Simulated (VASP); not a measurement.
Calculation: LDA (Ceperley-Alder, Perdew-Zunger), VASP's LDA PAW potentials (set 64) (plane waves; VASP 6.6.1).

A VASP calculation is set up with these files.

POSCAR:
```
ZnSe
1
    3.9825289358     0.0000000000     0.0000000000
    0.0000000000     3.9825289358     0.0000000000
    0.0000000000     0.0000000000     5.5106302956
Zn Se
2 2
Direct
  0.0000000000   1.0000000000   0.0000000000
  0.5000000000   0.5000000000   0.5000000000
  0.5000000000   1.0000000000   0.2500000000
  1.0000000000   0.5000000000   0.7500000000
```

**KPOINTS**
```
Automatic mesh
0
Gamma
6 6 4
0 0 0
```

### INCAR
```
# general
SYSTEM             =ZnSe
PREC               =Accurate
ENCUT              =500
LREAL              =F
LASPH              =T

# electronic loop
EDIFF              =1E-6
NELM               =100
ALGO               =Normal
LMAXMIX            =4

# smearing
ISMEAR             =0
SIGMA              =0.05

# ions
IBRION             =2
NSW                =30
ISIF               =3
EDIFFG             =-0.01

# output
LWAVE              =F
LCHARG             =F

# other
LATTICE_CONSTRAINTS=.FALSE. .FALSE. .TRUE.
```

POTCAR, in this order: Zn Se (LDA.64 set). Program: vasp_std.

The resulting files:

**OSZICAR**
```
       N       E                     dE             d eps       ncg     rms          rms(c)
DAV:   1     0.221545149891E+03    0.22155E+03   -0.17075E+04  1320   0.187E+03
DAV:   2     0.452225992377E+01   -0.21702E+03   -0.21202E+03  1398   0.363E+02
DAV:   3    -0.149943468891E+02   -0.19517E+02   -0.19417E+02  1554   0.110E+02
DAV:   4    -0.153555708106E+02   -0.36122E+00   -0.36097E+00  1470   0.155E+01
DAV:   5    -0.153588069429E+02   -0.32361E-02   -0.32357E-02  1560   0.139E+00    0.762E+00
DAV:   6    -0.147692780142E+02    0.58953E+00   -0.15694E+00  1764   0.368E+01    0.567E+00
DAV:   7    -0.147470335077E+02    0.22245E-01   -0.10058E+00  1386   0.645E+00    0.208E+00
DAV:   8    -0.147379656652E+02    0.90678E-02   -0.28025E-02  1732   0.232E+00    0.651E-01
DAV:   9    -0.147364803510E+02    0.14853E-02   -0.74202E-03  1778   0.149E+00    0.109E-01
DAV:  10    -0.147364823507E+02   -0.19997E-05   -0.36512E-04  1612   0.302E-01    0.649E-02
DAV:  11    -0.147364984104E+02   -0.16060E-04   -0.88321E-05  1920   0.108E-01    0.927E-03
DAV:  12    -0.147364966597E+02    0.17507E-05   -0.21976E-05  1762   0.964E-02    0.338E-03
DAV:  13    -0.147364968127E+02   -0.15297E-06   -0.17620E-06   926   0.213E-02
   1 F= -.14736497E+02 E0= -.14736497E+02  d E =-.147365E+02
       N       E                     dE             d eps       ncg     rms          rms(c)
DAV:   1    -0.147366201071E+02   -0.12345E-03   -0.21417E-03  1518   0.685E-01    0.795E-02
DAV:   2    -0.147365268135E+02    0.93294E-04   -0.45957E-04  1518   0.456E-01    0.342E-02
DAV:   3    -0.147365103198E+02    0.16494E-04   -0.20639E-05  1530   0.491E-02    0.169E-02
DAV:   4    -0.147365050507E+02    0.52691E-05   -0.47103E-06  1366   0.245E-02    0.413E-03
DAV:   5    -0.147365048841E+02    0.16659E-06   -0.13825E-06   722   0.206E-02
   2 F= -.14736505E+02 E0= -.14736505E+02  d E =-.807143E-05
```

**OUTCAR**
```
------------------------ aborting loop because EDIFF is reached ----------------------------------------
  FORCE on cell =-STRESS in cart. coord.  units (eV):
  Direction    XX          YY          ZZ          XY          YZ          ZX
  --------------------------------------------------------------------------------------
  Total       -0.4028629     -0.4028629      0.0138426      0.0000000      0.0000000     -0.0000000
  in kB       -7.3886509     -7.3886509      0.2538784      0.0000000      0.0000000     -0.0000000
  external PRESSURE =      -4.8411411 kB  Pullay stress =       0.0000000 kB
  volume of cell :       87.36
      direct lattice vectors                 reciprocal lattice vectors
     3.982528936  0.000000000  0.000000000     0.251096732  0.000000000  0.000000000
     0.000000000  3.982528936  0.000000000     0.000000000  0.251096732  0.000000000
     0.000000000  0.000000000  5.507884571     0.000000000  0.000000000  0.181557908
  FREE ENERGIE OF THE ION-ELECTRON SYSTEM (eV)
  ---------------------------------------------------
  free  energy   TOTEN  =       -14.7365048841 eV

  energy  without entropy=      -14.7365048841  energy(sigma->0) =      -14.73650488

 reached required accuracy - stopping structural energy minimisation
```
(Selected blocks of OUTCAR.)

### CONTCAR
```
ZnSe
   1.00000000000000
     3.9825289358000000    0.0000000000000000    0.0000000000000000
     0.0000000000000000    3.9825289358000000    0.0000000000000000
     0.0000000000000000    0.0000000000000000    5.5078845712879811
  Zn              Se
     2     2
Direct
     0.0000000000000000    1.0000000000000000    0.0000000000000000
     0.5000000000000000    0.5000000000000000    0.5000000000000000
     0.5000000000000000    0.0000000000000000    0.2500000000000000
     1.0000000000000000    0.5000000000000000    0.7500000000000000
```

### OUTCAR
```
 val. band max:        1.9320114902   @ k =   0.0000   0.0000   0.0000

 cond. band min:       3.1136504729   @ k =   0.0000   0.0000   0.0000


 Fermi energy:         2.1827127238

 k-point     1 :       0.0000    0.0000    0.0000
  band No.  band energies     occupation
      1     -11.6823      2.00000
      2     -10.4953      2.00000
      3      -4.9602      2.00000
      4      -4.9602      2.00000
      5      -4.9503      2.00000
      6      -4.9453      2.00000
      7      -4.6865      2.00000
      8      -4.6865      2.00000
      9      -4.5634      2.00000
     10      -4.5582      2.00000
     11      -4.5057      2.00000
     12      -4.3446      2.00000
     13      -3.0420      2.00000
     14      -0.5595      2.00000
     15      -0.5595      2.00000
     16       1.8506      2.00000
     17       1.8506      2.00000
     18       1.9320      2.00000
     19       3.1137      0.00000
     20       4.5231      0.00000
     21       5.0531      0.00000
     22       7.5636      0.00000

 k-point     2 :       0.1667    0.0000    0.0000
  band No.  band energies     occupation
      1     -11.5545      2.00000
      2     -10.5033      2.00000
      3      -4.9563      2.00000
      4      -4.9431      2.00000
      5      -4.9243      2.00000
      6      -4.9002      2.00000
      7      -4.7092      2.00000
      8      -4.6775      2.00000
      9      -4.5696      2.00000
     10      -4.5566      2.00000
     11      -4.5210      2.00000
     12      -4.2835      2.00000
     13      -3.0387      2.00000
     14      -1.1543      2.00000
     15      -0.3652      2.00000
     16       0.4016      2.00000
     17       1.4652      2.00000
     18       1.7505      2.00000
     19       4.3338      0.00000
     20       4.9182      0.00000
     21       6.1698      0.00000
     22       7.3715      0.00000

 k-point     3 :       0.3333    0.0000    0.0000
  band No.  band energies     occupation
      1     -11.2232      2.00000
...
```

The compound is ZnSe in the zinc blende structure. This cell is a film held at an in-plane strain of +1 % and +1 %. Symmetry was kept, so distortions that lower it aren't found.
